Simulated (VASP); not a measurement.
# Mg16CO in VASP: single point with PBEsol

Aim: the single point of Mg16CO with PBEsol.

All numbers are computed with VASP 6.6.1; they aren't measurements. Logs are shortened: lines on timing, memory, paths and dates and some standing lists are left out, and cuts for length are marked.

**1. The cell of the first run**

The cell holds a slab with vacuum, 18 atoms: a = 6.420 Å, b = 6.420 Å, c = 29.089 Å, α = 90.00°, β = 90.00°, γ = 60.00°.

**2. Single point, PBEsol**

The input, INCAR:

```
SYSTEM = Mg16CO
PREC = Accurate
ENCUT = 520
EDIFF = 1E-6
ISMEAR = -1
SIGMA = 0.1
LREAL = Auto
LASPH = .TRUE.
NELM = 60
ALGO = Normal
ISIF = 2
LWAVE = .FALSE.
LCHARG = .TRUE.
LDIPOL = .TRUE.
IDIPOL = 3
DIPOL = 0.5 0.5 0.468
GGA = PS
LELF = .TRUE.
LVHAR = .TRUE.
LVACPOTAV = .TRUE.
NBANDS = 36
```

The input, KPOINTS:

```
regular mesh
0
G
  6 6 1
  0 0 0
```

The input, POSCAR:

```
Mg16CO
1.0
    6.4199999999      0.0000000000      0.0000000000
    3.2100000000      5.5598830922      0.0000000000
    0.0000000000      0.0000000000     29.0888177495
Mg C O
16 1 1
Direct
    0.3333333333      0.3333333333      0.3093972425
    0.0000000000      0.0000000000      0.3990028092
    0.3333333333      0.3333333333      0.4867821570
    0.0000000000      0.0000000000      0.5755043459
    0.3333333333      0.8333333333      0.3093972425
    0.0000000000      0.5000000000      0.3990028092
    0.3345528590      0.8327235705      0.4874413069
   -0.0000460213      0.5000230107      0.5763877452
    0.8333333333      0.3333333333      0.3093972425
    0.5000000000      0.0000000000      0.3990028092
    0.8327235705      0.3345528590      0.4874413069
    0.5000230107     -0.0000460213      0.5763877452
    0.8333333333      0.8333333333      0.3093972425
    0.5000000000      0.5000000000      0.3990028092
    0.8327235705      0.8327235705      0.4874413069
    0.5000230107      0.5000230107      0.5763877452
    0.0000000000      0.0000000000      0.6504067019
    0.0000000000      0.0000000000      0.6898573778
```

Potentials or basis: VASP PAW PBE potentials, release 64 (Mg, C, O).

On the command line:

```
$ cat potpaw_PBE.64/Mg/POTCAR potpaw_PBE.64/C/POTCAR potpaw_PBE.64/O/POTCAR > POTCAR
$ mpirun -np 1 vasp_std > vasp.out
```

OUTCAR:

```text
SYSTEM = Mg16CO
   PREC = Accurate
   ENCUT = 520
   EDIFF = 1E-6
   ISMEAR = -1
   LREAL = Auto
   LASPH = .TRUE.
   NELM = 60
   ISIF = 2
   GGA = PS

 ion  position               nearest neighbor table
   1  0.333  0.333  0.309-   6 3.20  10 3.20  14 3.20  13 3.21  13 3.21   9 3.21   9 3.21   5 3.21
                             5 3.21
   2  0.000  0.000  0.399-   7 3.17  11 3.17  15 3.17   5 3.20   9 3.20  13 3.20  14 3.21  14 3.21
                            10 3.21  10 3.21   6 3.21   6 3.21
   3  0.333  0.333  0.487-   6 3.16  10 3.16  14 3.16   8 3.20  12 3.20  16 3.20  11 3.21   7 3.21
                            15 3.21  15 3.21  11 3.21   7 3.21
   4  0.000  0.000  0.576-  17 2.18   7 3.17  11 3.17  15 3.17  12 3.21   8 3.21  16 3.21  16 3.21
                            12 3.21   8 3.21
   5  0.333  0.833  0.309-   2 3.20  14 3.20  10 3.20   9 3.21   9 3.21  13 3.21  13 3.21   1 3.21
                             1 3.21
   6  0.000  0.500  0.399-   3 3.16  15 3.17  11 3.17   1 3.20  13 3.20   9 3.20  10 3.21  10 3.21
                            14 3.21  14 3.21   2 3.21   2 3.21
   7  0.335  0.833  0.487-   4 3.17  14 3.17  10 3.17   2 3.17  16 3.18  12 3.18  11 3.20  15 3.20
                             3 3.21   3 3.21  11 3.22  15 3.22
   8  1.000  0.500  0.576-  15 3.18  11 3.18   3 3.20  12 3.21  16 3.21   4 3.21   4 3.21  12 3.21
                            16 3.21
   9  0.833  0.333  0.309-  14 3.20   2 3.20   6 3.20   5 3.21   5 3.21   1 3.21   1 3.21  13 3.21
                            13 3.21
  10  0.500  0.000  0.399-   3 3.16  15 3.17   7 3.17  13 3.20   1 3.20   5 3.20   6 3.21   6 3.21
                             2 3.21   2 3.21  14 3.21  14 3.21
  11  0.833  0.335  0.487-   4 3.17  14 3.17   6 3.17   2 3.17  16 3.18   8 3.18   7 3.20  15 3.20
                             3 3.21   3 3.21   7 3.22  15 3.22
  12  0.500  1.000  0.576-  15 3.18   7 3.18   3 3.20   8 3.21  16 3.21   4 3.21   4 3.21   8 3.21
                            16 3.21
  13  0.833  0.833  0.309-  10 3.20   6 3.20   2 3.20   1 3.21   1 3.21   5 3.21   5 3.21   9 3.21
                             9 3.21
  14  0.500  0.500  0.399-   3 3.16  11 3.17   7 3.17   9 3.20   5 3.20   1 3.20   2 3.21   2 3.21
                             6 3.21   6 3.21  10 3.21  10 3.21
  15  0.833  0.833  0.487-   4 3.17  10 3.17   6 3.17   2 3.17  12 3.18   8 3.18   7 3.20  11 3.20
                             3 3.21   3 3.21   7 3.22  11 3.22
  16  0.500  0.500  0.576-  11 3.18   7 3.18   3 3.20   8 3.21  12 3.21   4 3.21   4 3.21   8 3.21
                            12 3.21
  17  0.000  0.000  0.650-  18 1.15   4 2.18
  18  0.000  0.000  0.690-  17 1.15

  LATTYP: Found a hexagonal cell.
 ALAT       =     6.4199999999
 C/A-ratio  =     4.5309684969

  Lattice vectors:

 A1 = (  -3.2100000000,  -5.5598830922,   0.0000000000)
 A2 = (   6.4199999999,   0.0000000000,   0.0000000000)
 A3 = (   0.0000000000,   0.0000000000,  29.0888177495)

Analysis of symmetry for initial positions (statically):
=====================================================================
 Subroutine PRICEL returns:
 Original cell was already a primitive cell.

 Routine SETGRP: Setting up the symmetry group for a
 hexagonal supercell.

 Subroutine GETGRP returns: Found  6 space group operations
 (whereof  6 operations were pure point group operations)
 out of a pool of 24 trial point group operations.

The static configuration has the point symmetry C_3v.

Analysis of symmetry for dynamics (positions and initial velocities):
=====================================================================
 Subroutine PRICEL returns:
 Original cell was already a primitive cell.

 Routine SETGRP: Setting up the symmetry group for a
 hexagonal supercell.

 Subroutine GETGRP returns: Found  6 space group operations
 (whereof  6 operations were pure point group operations)
 out of a pool of 24 trial point group operations.

The dynamic configuration has the point symmetry C_3v.

 Subroutine INISYM returns: Found  6 space group operations
 (whereof  6 operations are pure point group operations),
 and found     1 'primitive' translations

----------------------------------------------------------------------------------------

                                     Primitive cell

  volume of cell :    1038.3093

  direct lattice vectors                    reciprocal lattice vectors
     6.420000000  0.000000000  0.000000000     0.155763240 -0.089929948  0.000000000
     3.210000000  5.559883092  0.000000000     0.000000000  0.179859897  0.000000000
     0.000000000  0.000000000 29.088817749     0.000000000  0.000000000  0.034377471
[... 57 lines left out ...]
     0.000000000  0.029976649  0.000000000     0.000000000  0.166666667  0.000000000
     0.000000000  0.000000000  0.034377471     0.000000000  0.000000000  1.000000000

  Length of vectors
     0.029976649  0.029976649  0.034377471

  Shift w.r.t. Gamma in fractional coordinates (k-lattice)
     0.000000000  0.000000000  0.000000000

 Subroutine IBZKPT returns following result:
 ===========================================

 Found      7 irreducible k-points:

 Following reciprocal coordinates:
            Coordinates               Weight
  0.000000  0.000000  0.000000      1.000000
  0.166667 -0.000000  0.000000      6.000000
  0.333333  0.000000  0.000000      6.000000
  0.500000  0.000000  0.000000      3.000000
  0.333333  0.166667  0.000000      6.000000
  0.500000  0.166667  0.000000     12.000000
 -0.333333  0.333333  0.000000      2.000000
   k-points           NKPTS =      7   k-points in BZ     NKDIM =      7   number of bands    NBANDS=     36
   number of dos      NEDOS =    301   number of ions     NIONS =     18
   total plane-waves  NPLWV = 497664
   dimension x,y,z NGX =    48 NGY =   48 NGZ =  216
   dimension x,y,z NGXF=    96 NGYF=   96 NGZF=  432
   ions per type =              16   1   1
   NGX,Y,Z   is equivalent  to a cutoff of  12.43, 12.43, 12.34 a.u.
   NGXF,Y,Z  is equivalent  to a cutoff of  24.86, 24.86, 24.69 a.u.
 SYSTEM =  Mg16CO
   PREC   = accura    normal or accurate (medium, high low for compatibility)
   ISTART =      0    job   : 0-new  1-cont  2-samecut
   ICHARG =      2    charge: 1-file 2-atom 10-const
   ISPIN  =      1    spin polarized calculation?
   LNONCOLLINEAR =      F non collinear calculations
   LSORBIT =      F    spin-orbit coupling
   LASPH  =      T    aspherical Exc in radial PAW
   ENCUT  =  520.0 eV  38.22 Ry    6.18 a.u.  11.94 11.94 54.09*2*pi/ulx,y,z
   NELM   =     60;   NELMIN=  2; NELMDL= -5     # of ELM steps
   EDIFF  = 0.1E-05   stopping-criterion for ELM
   LREAL  =      T    real-space projection
   EDIFFG = 0.1E-04   stopping-criterion for IOM
   NSW    =      0    number of steps for IOM
   IBRION =     -1    ionic relax: 0-MD 1-quasi-New 2-CG
   NFREE  =      0    steps in history (QN), initial steepest desc. (CG)
   ISIF   =      2    stress and relaxation
   ISYM   =      2    0-nonsym 1-usesym 2-fastsym
   POTIM  = 0.5000    time-step for ionic-motion
   TEBEG  =    0.0;   TEEND  =   0.0 temperature during run
   PSTRESS=    0.0 pullay stress
   NELECT =      42.0000    total number of electrons
   NUPDOWN=      -1.0000    fix difference up-down
   EMIN   =  10.00;   EMAX   =-10.00  energy-range for DOS
   EFERMI =   0.00;   METHOD = LEGACY
   ISMEAR =    -1;   SIGMA  =   0.10  broadening in eV -4-tet -1-fermi 0-gaus
   EFERMI_NEDOS =   21; number of points for ismear=-14 and -15
   IALGO  =     38    algorithm
   IMIX   =      4    mixing-type and parameters
     AMIX     =   0.40;   BMIX     =  1.00
     AMIX_MAG =   1.60;   BMIX_MAG =  1.00
  volume/ion in A,a.u.               =      57.68       389.27
  Fermi-wavevector in a.u.,A,eV,Ry     =   0.561973  1.061976  4.296910  0.315814
  Thomas-Fermi vector in A             =   1.598497
   LORBIT       =      0    0 simple, 1 ext, 2 COOP (PROOUT), +10 PAW based schemes
   GGA     = PS    functional components
   LHFCALC =     F    Hartree Fock is set to
   AEXX    =    0.0000 exact exchange contribution
   IVDW    =     0    specifies the selected vdW correction
   LEPSILON=     F    determine dielectric tensor
   LRPA    =     F    only Hartree local field effects (RPA)
 non-spin polarized calculation
  energy-cutoff  :      520.00
  volume of cell :     1038.31
 maximum number of plane-waves:     27993
   NGX = 23   NGY = 23   NGZ =109

 dipolmoment           0.000000      0.000000     -0.354049 electrons x Angstroem

 number of electron      41.9999998 magnetization

 dipolmoment           0.000000      0.000000      0.068830 electrons x Angstroem

 Free energy of the ion-electron system (eV)
  ---------------------------------------------------
  ext. energy  EPLUGINS =         0.00000000
  ---------------------------------------------------
  free energy    TOTEN  =       -40.45276928 eV

  energy without entropy =      -40.15157920  energy(sigma->0) =      -40.30217424

 E-fermi :  -1.4385     XC(G=0):  -3.8373

 val. band max:       -1.4421374574   @ k =   0.5000   0.1667   0.0000
 cond. band min:      -1.4263018274   @ k =   0.3333   0.0000   0.0000
 fundamental gap:      0.0158356301
 Fermi energy:        -1.4385281962

 k-point     1 :       0.0000    0.0000    0.0000
  band No.  band energies     occupation
      1     -26.3792      2.00000
      2     -11.4039      2.00000
      3      -9.0499      2.00000
      4      -9.0498      2.00000
      5      -8.3291      2.00000
      6      -7.9171      2.00000
[... 241 lines left out ...]
     32       1.3340      0.00000
     33       1.4010      0.00000
 [bands above 33 left out]

------------------------ aborting loop because EDIFF is reached ----------------------------------------

  FORCE on cell =-STRESS in cart. coord.  units (eV):
  Direction    XX          YY          ZZ          XY          YZ          ZX
  --------------------------------------------------------------------------------------
  -------------------------------------------------------------------------------------
  Total       -5.6607669     -5.6607669      0.8940846     -0.0000000     -0.0000000     -0.0000000
  in kB       -8.7349234     -8.7349234      1.3796295     -0.0000000     -0.0000000     -0.0000000
  external PRESSURE =      -5.3634058 kB  Pullay stress =       0.0000000 kB

 VOLUME and BASIS-vectors are now :
 -----------------------------------------------------------------------------
  energy-cutoff  :      520.00
  volume of cell :     1038.31
      direct lattice vectors                 reciprocal lattice vectors
     6.420000000  0.000000000  0.000000000     0.155763240 -0.089929948  0.000000000
     3.210000000  5.559883092  0.000000000     0.000000000  0.179859897  0.000000000
     0.000000000  0.000000000 29.088817749     0.000000000  0.000000000  0.034377471

 POSITION                                       TOTAL-FORCE (eV/Angst)
 -----------------------------------------------------------------------------------
      3.21000      1.85329      9.00000         0.000000     -0.000000      0.015003
      0.00000      0.00000     11.60652         0.000000     -0.000000      0.019176
      3.21000      1.85329     14.15992         0.000000     -0.000000     -0.001650
      0.00000      0.00000     16.74074         0.000000     -0.000000     -0.002935
      4.81500      4.63324      9.00000        -0.028108      0.016228      0.006600
      1.60500      2.77994     11.60652         0.002696     -0.001557     -0.015598
[... 10 lines left out ...]
      0.00000      0.00000     18.91956         0.000000     -0.000000     -0.942460
      0.00000      0.00000     20.06714         0.000000     -0.000000      0.945012
 -----------------------------------------------------------------------------------
    total drift:                                0.000000      0.000000      0.000792

  FREE ENERGIE OF THE ION-ELECTRON SYSTEM (eV)
  ---------------------------------------------------
  free  energy   TOTEN  =       -40.4527692795 eV

  energy  without entropy=      -40.1515791986  energy(sigma->0) =      -40.30217424

 vacuum level on the upper side and lower side of the slab         2.714         2.364
```

Run time: 6.7 min. Hardware: 1 thread of Intel Xeon Platinum 8488C (Sapphire Rapids), shared host; peak memory 0.99 GiB.

What came out:

```yaml
Free_energy: -40.4528 eV
Largest_force: 0.945 eV/Å
Band_gap_on_the_k_mesh: zero (bands 21 and 22 overlap by 1.05 eV)
```

Forces in eV/Å, atoms in the order of the input:
```
Mg   0.000  0.000  0.015
Mg   0.000  0.000  0.019
Mg   0.000  0.000 -0.002
Mg   0.000  0.000 -0.003
Mg  -0.028  0.016  0.007
Mg   0.003 -0.002 -0.016
Mg  -0.001  0.000  0.001
Mg   0.000  0.000 -0.003
Mg   0.000 -0.032  0.007
Mg   0.000  0.003 -0.016
Mg   0.000 -0.001  0.001
Mg   0.000  0.000 -0.003
Mg   0.028  0.016  0.007
Mg  -0.003 -0.002 -0.016
Mg   0.001  0.000  0.001
Mg   0.000  0.000 -0.003
C    0.000  0.000 -0.942
O    0.000  0.000  0.945
```

Caveat: the PAW data sets were made with another functional, which shifts forces and pressure a little.
